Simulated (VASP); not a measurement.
Given:

```yaml
crystal:
  lattice:
    - [0.00000, 2.62611, 2.63889]
    - [2.49583, 0.00000, 2.63889]
    - [2.49583, 2.62611, 0.00000]
  atoms:
    - { symbol: Eu, position: [0.00000, 0.00000, 0.00000] }
    - { symbol: O, position: [0.49124, 0.50876, 0.50876] }
```

Method: PBE GGA, VASP's PBE PAW potentials (set 64) (plane waves; VASP). Settings: 520 eV cut-off, 8×8×8 Γ-centred mesh, Gaussian smearing of 0.050 eV, potentials Eu_2 O.

The 4f electrons are frozen in the core of the lanthanide potential, so 4f levels, which can set the real gap, and their magnetism are missing.

Question: What does the run give for the energy per atom (σ→0), pressure?

Answer: 
The energy per atom (σ→0) is -6.537 eV/atom and the pressure is -91.6 kbar.

The absolute energy has meaning only against runs of the same code, potentials and settings.

The compound is EuO in the rock salt structure. The cell was not relaxed at this level, atoms are displaced from their ideal sites.
